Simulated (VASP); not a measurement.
AlSb (zinc blende): the PBEsol gap over mesh and path against the volume, with the cell scaled uniformly; PBEsol's own equilibrium is at 29.338 Å³/atom. VASP (PAW), 400 eV cut-off, 8×8×8 Γ-centred mesh, Gaussian smearing of 0.050 eV, potentials Al Sb.  Fit the value as a straight line in ln V.

```json
[
 {"V (Å³/atom)": "26.698", "PBEsol gap over mesh and path (eV)": "0.954"},
 {"V (Å³/atom)": "27.578", "PBEsol gap over mesh and path (eV)": "1.022"},
 {"V (Å³/atom)": "28.458", "PBEsol gap over mesh and path (eV)": "1.081"},
 {"V (Å³/atom)": "29.338", "PBEsol gap over mesh and path (eV)": "1.134"},
 {"V (Å³/atom)": "30.218", "PBEsol gap over mesh and path (eV)": "1.176"},
 {"V (Å³/atom)": "31.098", "PBEsol gap over mesh and path (eV)": "1.010"}
]
```

Fit the rows as the text says and predict the value at 25.817.

The slope against ln V is 0.77 eV, but it is not the deformation potential of any one gap. The gap rises with volume up to 30.218 and drops at 31.098, where the conduction-band minimum has switched to Γ, so a single line mixes two band edges and extrapolates poorly. The line misses the rows by up to 0.110 and gives 0.977 at 25.817. The run gave 0.880, -0.097 from the line.

Left out are failed runs and those whose mesh is unfit for this quantity.

The compound is AlSb in the zinc blende structure.
